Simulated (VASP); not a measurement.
# CuPt (P4_2/mmc) in VASP: settings compared, part 2 of 2

VASP 6.6.1. Earlier steps stand in the parts before.

### 3 Single point, r2SCAN

POSCAR reads:

```
CuPt
1.0
    3.1917900000      0.0000000000      0.0000000000
    0.0000000000      3.1917900000      0.0000000000
    0.0000000000      0.0000000000      5.6109280000
Pt Cu
2 2
Direct
    0.0000000000      0.5000000000      0.0000000000
    0.5000000000      0.0000000000      0.5000000000
    0.0000000000      0.0000000000      0.2500000000
    0.0000000000      0.0000000000      0.7500000000
```

INCAR.step1 reads:

```
PREC = Accurate ; ENCUT = 520
ISMEAR = -1 ; SIGMA = 0.1
LREAL = False ; LASPH = True
NELM = 60 ; NBANDS = 29
GGA = PE ; ALGO = Normal
EDIFF = 1E-4 ; LWAVE = True
LCHARG = False
```

INCAR.step2 reads:

```
PREC = Accurate ; ENCUT = 520
EDIFF = 1E-7 ; ISMEAR = -1
SIGMA = 0.1 ; LREAL = False
LASPH = True ; NELM = 60
ALGO = Normal ; ISIF = 2
LWAVE = False ; LCHARG = True
METAGGA = R2SCAN ; LMIXTAU = True
LELF = True ; LVHAR = True
NBANDS = 29 ; ISTART = 1
```

KPOINTS reads:

```
Automatic mesh
0
Gamma
  6 6 3
  0.5 0.5 0.5
```

Potentials or basis: VASP PAW PBE potentials, release 64 (Pt, Cu).

The run is started by

```sh
$ cat potpaw_PBE.64/Pt/POTCAR potpaw_PBE.64/Cu/POTCAR > POTCAR
$ cp INCAR.step1 INCAR
$ mpirun -np 1 vasp_std > vasp.out
$ cp INCAR.step2 INCAR
$ mpirun -np 1 vasp_std > vasp.out
```

OUTCAR:

```text
PREC = Accurate
   ENCUT = 520
   EDIFF = 1E-7
   ISMEAR = -1
   LREAL = False
   LASPH = True
   NELM = 60
   ISIF = 2
   METAGGA = R2SCAN
   ISTART = 1

 ion  position               nearest neighbor table
   1  0.000  0.500  0.000-   3 2.12   4 2.12   3 2.12   4 2.12
   2  0.500  0.000  0.500-   3 2.12   4 2.12   3 2.12   4 2.12
   3  0.000  0.000  0.250-   1 2.12   2 2.12   1 2.12   2 2.12
   4  0.000  0.000  0.750-   1 2.12   2 2.12   1 2.12   2 2.12

  LATTYP: Found a simple tetragonal cell.
 ALAT       =     3.1917900000
[... 569 lines left out ...]
  Direction    XX          YY          ZZ          XY          YZ          ZX
  --------------------------------------------------------------------------------------
  -------------------------------------------------------------------------------------
  Total       21.7124550     21.7124550     37.7732942      0.0000000      0.0000000      0.0000000
  in kB      608.5779291    608.5779291   1058.7468424      0.0000000      0.0000000      0.0000000
  external PRESSURE =     758.6342335 kB  Pullay stress =       0.0000000 kB

 VOLUME and BASIS-vectors are now :
 -----------------------------------------------------------------------------
  energy-cutoff  :      520.00
  volume of cell :       57.16
      direct lattice vectors                 reciprocal lattice vectors
     3.191790000  0.000000000  0.000000000     0.313303820  0.000000000  0.000000000
     0.000000000  3.191790000  0.000000000     0.000000000  0.313303820  0.000000000
     0.000000000  0.000000000  5.610928000     0.000000000  0.000000000  0.178223638

 POSITION                                       TOTAL-FORCE (eV/Angst)
 -----------------------------------------------------------------------------------
      0.00000      1.59590      0.00000         0.000000      0.000000     -0.000000
      1.59590      0.00000      2.80546         0.000000      0.000000     -0.000000
      0.00000      0.00000      1.40273         0.000000     -0.000000      0.000000
      0.00000      0.00000      4.20820         0.000000      0.000000     -0.000000
 -----------------------------------------------------------------------------------
    total drift:                                0.000000     -0.000000     -0.000000

  FREE ENERGIE OF THE ION-ELECTRON SYSTEM (eV)
  ---------------------------------------------------
  free  energy   TOTEN  =      -116.5317926845 eV

  energy  without entropy=     -116.4249916889  energy(sigma->0) =     -116.47839219
```

OSZICAR.step1:

```text
N       E                     dE             d eps       ncg     rms          rms(c)
DAV:   1     0.374886860684E+03    0.37489E+03   -0.19967E+04   704   0.212E+03
DAV:   2     0.225370151328E+02   -0.35235E+03   -0.33031E+03   724   0.415E+02
DAV:   3    -0.126802559583E+02   -0.35217E+02   -0.33156E+02   779   0.151E+02
DAV:   4    -0.137117071796E+02   -0.10315E+01   -0.10274E+01   836   0.274E+01
DAV:   5    -0.137478534185E+02   -0.36146E-01   -0.36142E-01   994   0.407E+00    0.244E+01
DAV:   6    -0.144067380649E+02   -0.65888E+00   -0.44677E+01   822   0.214E+02    0.154E+01
DAV:   7    -0.110544051490E+02    0.33523E+01   -0.14196E+01   849   0.133E+02    0.838E+00
DAV:   8    -0.110948124973E+02   -0.40407E-01   -0.10968E+00   889   0.819E+00    0.304E+00
DAV:   9    -0.110260541011E+02    0.68758E-01   -0.63033E-01  1045   0.301E+01    0.102E+00
DAV:  10    -0.110102022457E+02    0.15852E-01   -0.12368E-01  1056   0.121E+01    0.202E-01
DAV:  11    -0.110105590145E+02   -0.35677E-03   -0.56773E-03   822   0.581E-01    0.207E-01
DAV:  12    -0.110102915236E+02    0.26749E-03   -0.11730E-03  1058   0.577E-01    0.241E-02
DAV:  13    -0.110102767634E+02    0.14760E-04   -0.51817E-05   401   0.167E-01
   1 F= -.11010277E+02 E0= -.10953986E+02  d E =-.112581E+00
```

Run time: 3.8 min. Hardware: 1 thread of Intel Xeon 8259CL, shared host; peak memory 0.18 GiB.

What came out:

| Quantity | Value |
| --- | --- |
| Free energy | -116.5318 eV |
| Pressure | 75.9 GPa |
| Band gap on the k mesh | zero (bands 21 and 22 overlap by 0.93 eV) |

Stress tensor (GPa, compression positive):
```
 60.86   0.00   0.00
  0.00  60.86   0.00
  0.00   0.00 105.87
```

Levels at points of the mesh, in eV from the Fermi level:
```
           k point  band 17  band 18  band 19  band 20  band 21  band 22  band 23  band 24  band 25  band 26
(0.08, 0.08, 0.17)    -1.91    -1.62    -0.90    -0.50    -0.02     0.19     1.71     6.76     6.90    10.62
```

Caveat: the k points lie up to 0.37 Å⁻¹ apart, too coarse for converged energies and pressures of a metal; the PAW data sets were made with another functional, which shifts forces and pressure a little; spin-orbit coupling is left out, which moves the levels of the heavy elements.

### 4 Single point, r2SCAN+U

POSCAR is that of step 3.

INCAR.step1 reads:

```
PREC = Accurate
ENCUT = 520
ISMEAR = 1
SIGMA = 0.005
LREAL = F
LASPH = T
NELM = 150
LMAXMIX = 4
LDAU = T
LDAUTYPE = 2
LDAUL = 2 -1
LDAUU = 8 0
LDAUJ = 0 0
NBANDS = 29
GGA = PE
ALGO = Normal
EDIFF = 1E-4
LWAVE = T
LCHARG = F
```

INCAR.step2 reads:

```
PREC = Accurate
ENCUT = 520
EDIFF = 1E-6
ISMEAR = 1
SIGMA = 0.005
LREAL = F
LASPH = T
NELM = 150
ALGO = Normal
ISIF = 2
LWAVE = F
LCHARG = F
LMAXMIX = 4
LDAU = T
LDAUTYPE = 2
LDAUL = 2 -1
LDAUU = 8 0
LDAUJ = 0 0
LDAUPRINT = 1
METAGGA = R2SCAN
LMIXTAU = T
NBANDS = 29
ISTART = 1
```

KPOINTS reads:

```
regular mesh
0
Gamma
  6 6 3
```

Potentials or basis: VASP PAW PBE potentials, release 64 (Pt, Cu).

The run is started by

```sh
$ cat potpaw_PBE.64/Pt/POTCAR potpaw_PBE.64/Cu/POTCAR > POTCAR
$ cp INCAR.step1 INCAR
$ mpirun -np 1 vasp_std > vasp.out
$ cp INCAR.step2 INCAR
$ mpirun -np 1 vasp_std > vasp.out
```

OUTCAR:

```text
PREC = Accurate
   ENCUT = 520
   EDIFF = 1E-6
   ISMEAR = 1
   LREAL = F
   LASPH = T
   NELM = 150
   ISIF = 2
   METAGGA = R2SCAN
   ISTART = 1

 ion  position               nearest neighbor table
   1  0.000  0.500  0.000-   3 2.12   4 2.12   3 2.12   4 2.12
   2  0.500  0.000  0.500-   3 2.12   4 2.12   3 2.12   4 2.12
   3  0.000  0.000  0.250-   1 2.12   2 2.12   1 2.12   2 2.12
   4  0.000  0.000  0.750-   1 2.12   2 2.12   1 2.12   2 2.12

  LATTYP: Found a simple tetragonal cell.
[... 905 lines left out ...]
  Direction    XX          YY          ZZ          XY          YZ          ZX
  --------------------------------------------------------------------------------------
  -------------------------------------------------------------------------------------
  Total       15.1052653     15.1052653     27.7339245      0.0000000      0.0000000      0.0000000
  in kB      423.3851520    423.3851520    777.3535684      0.0000000      0.0000000      0.0000000
  external PRESSURE =     541.3746241 kB  Pullay stress =       0.0000000 kB

 VOLUME and BASIS-vectors are now :
 -----------------------------------------------------------------------------
  energy-cutoff  :      520.00
  volume of cell :       57.16
      direct lattice vectors                 reciprocal lattice vectors
     3.191790000  0.000000000  0.000000000     0.313303820  0.000000000  0.000000000
     0.000000000  3.191790000  0.000000000     0.000000000  0.313303820  0.000000000
     0.000000000  0.000000000  5.610928000     0.000000000  0.000000000  0.178223638

 POSITION                                       TOTAL-FORCE (eV/Angst)
 -----------------------------------------------------------------------------------
      0.00000      1.59590      0.00000         0.000000      0.000000     -0.000000
      1.59590      0.00000      2.80546         0.000000      0.000000     -0.000000
      0.00000      0.00000      1.40273         0.000000      0.000000     -0.000000
      0.00000      0.00000      4.20820         0.000000      0.000000      0.000000
 -----------------------------------------------------------------------------------
    total drift:                                0.000000     -0.000000     -0.000000

  FREE ENERGIE OF THE ION-ELECTRON SYSTEM (eV)
  ---------------------------------------------------
  free  energy   TOTEN  =      -109.1565139858 eV

  energy  without entropy=     -109.1563050267  energy(sigma->0) =     -109.15644433
```

Run time: 4.4 min. Hardware: 1 thread of Intel Xeon 8259CL, shared host; peak memory 0.19 GiB.

What came out:

- Free energy: -109.1565 eV
- Pressure: 54.1 GPa
- Band gap on the k mesh: zero (bands 21 and 22 overlap by 2.45 eV)

Eigenvalues of the final occupation matrices:
| site | spin | trace | eigenvalues |
| --- | --- | --- | --- |
| site 1 d | 1 | 4.81 | 0.95 0.96 0.96 0.97 0.97 |
| site 1 d | 2 | 4.81 | 0.95 0.96 0.96 0.97 0.97 |
| site 2 d | 1 | 4.81 | 0.95 0.96 0.96 0.97 0.97 |
| site 2 d | 2 | 4.81 | 0.95 0.96 0.96 0.97 0.97 |

Caveat: the k points lie up to 0.37 Å⁻¹ apart, too coarse for converged energies and pressures of a metal; the PAW data sets were made with another functional, which shifts forces and pressure a little; spin-orbit coupling is left out, which moves the levels of the heavy elements; U without spin polarisation on a metal has little footing; the U is typed as a test and isn't derived for this compound.

### 5 Single point, r2SCAN

POSCAR is that of step 4.

INCAR.step1 reads:

```
SYSTEM = CuPt
ALGO = Normal
EDIFF = 1E-4
ENCUT = 520
GGA = PE
ISMEAR = -1
ISYM = 0
LASPH = .TRUE.
LCHARG = .FALSE.
LREAL = .FALSE.
LWAVE = .TRUE.
NBANDS = 29
NELM = 80
PREC = Accurate
SIGMA = 0.1
```

INCAR.step2 reads:

```
SYSTEM = CuPt
ALGO = Normal
EDIFF = 1E-6
ENCUT = 520
ISIF = 2
ISMEAR = -1
ISTART = 1
ISYM = 0
LASPH = .TRUE.
LCHARG = .FALSE.
LMIXTAU = .TRUE.
LREAL = .FALSE.
LWAVE = .FALSE.
METAGGA = R2SCAN
NBANDS = 29
NELM = 80
PREC = Accurate
SIGMA = 0.1
```

KPOINTS reads:

```
k-points
0
G
  6 6 3
  0 0 0
```

The run is started by

```sh
$ cat potpaw_PBE.64/Pt/POTCAR potpaw_PBE.64/Cu/POTCAR > POTCAR
$ cp INCAR.step1 INCAR
$ mpirun -np 1 vasp_std > vasp.out
$ cp INCAR.step2 INCAR
$ mpirun -np 1 vasp_std > vasp.out
```

Run time: 7.8 min. Hardware: 1 thread of Intel Xeon 8259CL, shared host; peak memory 0.23 GiB.

It converged, with:

| Property | Result |
| --- | --- |
| Free energy | -116.5361 eV |
| Pressure | 75.8 GPa |
| Band gap on the k mesh | zero (bands 21 and 22 overlap by 1.47 eV) |

Stress tensor (GPa, compression positive):
```
 60.51   0.00   0.00
  0.00  60.51   0.00
  0.00   0.00 106.26
```

Levels at points of the mesh, in eV from the Fermi level:
```
           k point  band 17  band 18  band 19  band 20  band 21  band 22  band 23  band 24  band 25  band 26
(0.00, 0.00, 0.00)    -2.01    -1.55    -0.64    -0.30     0.32     0.32     1.00     6.83     6.83    11.22
(0.50, 0.00, 0.00)    -1.83    -1.62    -0.98    -0.90    -0.38    -0.06     2.18     4.24     4.92     4.95
(0.00, 0.50, 0.00)    -1.83    -1.62    -0.98    -0.90    -0.38    -0.06     2.18     4.24     4.92     4.95
(0.50, 0.50, 0.00)    -1.05    -0.92    -0.27    -0.07    -0.07     2.55     3.07     3.07     3.19     4.04
```

Caveat: the k points lie up to 0.37 Å⁻¹ apart, too coarse for converged energies and pressures of a metal; the PAW data sets were made with another functional, which shifts forces and pressure a little; spin-orbit coupling is left out, which moves the levels of the heavy elements.

### 6 Overview

| level | U | k mesh | smearing | gap on the mesh (eV) | pressure (GPa) |
| --- | --- | --- | --- | --- | --- |
| r2SCAN | - | 6 × 6 × 3 | fermi-dirac 0.1 eV | none | 75.8 |
| r2SCAN | - | 6 × 6 × 3, shifted | fermi-dirac 0.1 eV | none | 75.9 |
| r2SCAN+U | Pt d U = 8.0 eV | 6 × 6 × 3 | methfessel-paxton 0.005 eV | none | 54.1 |

Alike in all rows: task single point; potentials or basis VASP PAW PBE potentials, release 64 (Pt, Cu); no spin polarisation; cell as given; cutoff (eV) 520.

Caveats: all runs use coarse meshes; the PAW data sets were made with another functional, which shifts forces and pressure a little; spin-orbit coupling is left out, which moves the levels of the heavy elements; U without spin polarisation on a metal has little footing (at least some runs); the U is typed as a test and isn't derived for this compound (at least some runs).

Absolute energies hang on the potentials; compare differences alone.
